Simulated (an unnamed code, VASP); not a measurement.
# As3F: VASP beside the unnamed code

```
As F
1.0
     4.19012    0.00000    0.00000
     0.00000    4.19012    0.00000
     0.00000    0.00000    4.19012
As F
3 1
Direct
  0.00000 0.50000 0.50000
  0.50000 0.00000 0.50000
  0.50000 0.50000 0.00000
  0.00000 0.00000 0.00000
```

Alike in both runs: task relaxation of cell and atoms; functional r2SCAN; k mesh 8 × 8 × 8; no spin polarisation.

|  | VASP | unnamed code |
| --- | --- | --- |
| version | VASP 6.6.1 | unnamed code |
| potentials or method | VASP PAW PBE potentials, release 64 (As, F) | PAW plane waves |
| plane-wave cutoff (eV) | 600 | 500 |
| occupations | fermi-dirac, width 0.1 eV | fermi-dirac |
| valence electrons in the cell | 22 | 52 |

```csv
,VASP,unnamed code,unnamed code less VASP
relaxed volume (Å³/atom),16.18,16.23,+0.056
relaxed cell length with the largest relative difference (Å),4.015,4.019,+0.0046
energy change over the relaxation (meV/atom),-69,-66,+3.5
```

The two sets of potentials don't hold the same shells in valence.

Caveats: the PAW data sets were made with another functional, which shifts forces and pressure a little (VASP).

Time and hardware:

- unnamed code: 33 s of wall time on 2 threads of an Arm Neoverse V2, started by `dft run input.yaml --threads 2 --pin off --max-ram 3584MiB --backend cpu --events-out ev --progress --plain --runs-dir out`.

Each time is that of a single run on a shared host, so it is rough. The unnamed code's time covers its whole relaxation, of 5 steps. The unnamed code was a development build. These times show the scale of the cost.
